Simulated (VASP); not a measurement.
VASP runs on CdSnF₆ (space group R-3) share one base input (LDA (Ceperley-Alder, Perdew-Zunger), plane waves, VASP's LDA PAW potentials (set 64)) and change the settings named in each case.

POSCAR:
```
CdSnF6
1
    2.6274800000     1.5169760000     4.9500630000
   -2.6274800000     1.5169760000     4.9500630000
    0.0000000000    -3.0339530000     4.9500630000
Cd Sn F
1 1 6
Direct
  0.5000000000   0.5000000000   0.5000000000
  0.0000000000   0.0000000000   0.0000000000
  0.7679400000   0.3798770000   0.0854600000
  0.2320600000   0.6201230000   0.9145400000
  0.0854600000   0.7679400000   0.3798770000
  0.9145400000   0.2320600000   0.6201230000
  0.3798770000   0.0854600000   0.7679400000
  0.6201230000   0.9145400000   0.2320600000
```

INCAR:
```
! general
SYSTEM  = CdSnF6
PREC    = Accurate
ENCUT   = 400
LREAL   = .False.   ! projection in real space or not
LASPH   = .True.

! electronic loop
EDIFF   = 1E-6   ! SCF stop (eV)
NELM    = 100
ALGO    = Normal   ! blocked Davidson
LMAXMIX = 4

! smearing
ISMEAR  = 0   ! Gaussian
SIGMA   = 0.01   ! width (eV)

! ions
ISIF    = 2   ! forces and stress, cell fixed

! output
LWAVE   = .False.
LCHARG  = .False.
```

### KPOINTS
```
Automatic mesh
0
Gamma
5 5 5
0 0 0
```

POTCAR, in this order: Cd Sn_d F (LDA.64 set). Program: vasp_std.

| change | E(σ→0) (eV/atom) | pressure (GPa) |
|---|---|---|
| base run | -4.8490 | -12.31 |
| GGA = PS, POTCAR Cd Sn_d F (PBE.64 set) | -4.5172 | -8.42 |
| GGA_COMPAT = .FALSE., LNONCOLLINEAR = .TRUE., LSORBIT = .TRUE., MAGMOM = 0.0 0.0 0.0 0.0 0.0 0.0 0.0 0.0 0.0 0.0 0.0 0.0 0.0 0.0 0.0 0.0 0.0 0.0 0.0 0.0 0.0 0.0 0.0 0.0, program vasp_ncl | … | … |
| KPOINTS 7×7×7 Γ-centred mesh | -4.8490 | -12.31 |

Question: Some entries are withheld; supply them.

Answer: 
- GGA_COMPAT = .FALSE., LNONCOLLINEAR = .TRUE., LSORBIT = .TRUE., MAGMOM = 0.0 0.0 0.0 0.0 0.0 0.0 0.0 0.0 0.0 0.0 0.0 0.0 0.0 0.0 0.0 0.0 0.0 0.0 0.0 0.0 0.0 0.0 0.0 0.0, program vasp_ncl, E(σ→0) (eV/atom): -4.8567
- GGA_COMPAT = .FALSE., LNONCOLLINEAR = .TRUE., LSORBIT = .TRUE., MAGMOM = 0.0 0.0 0.0 0.0 0.0 0.0 0.0 0.0 0.0 0.0 0.0 0.0 0.0 0.0 0.0 0.0 0.0 0.0 0.0 0.0 0.0 0.0 0.0 0.0, program vasp_ncl, pressure (GPa): -12.31

Energies of different potentials or functionals have different zeros.   At this cut-off the pressure may carry a Pulay error.

The structure comes from a computed database's CdSnF6 entry; how it stands against other phases isn't given here. The cell was not relaxed at this level.
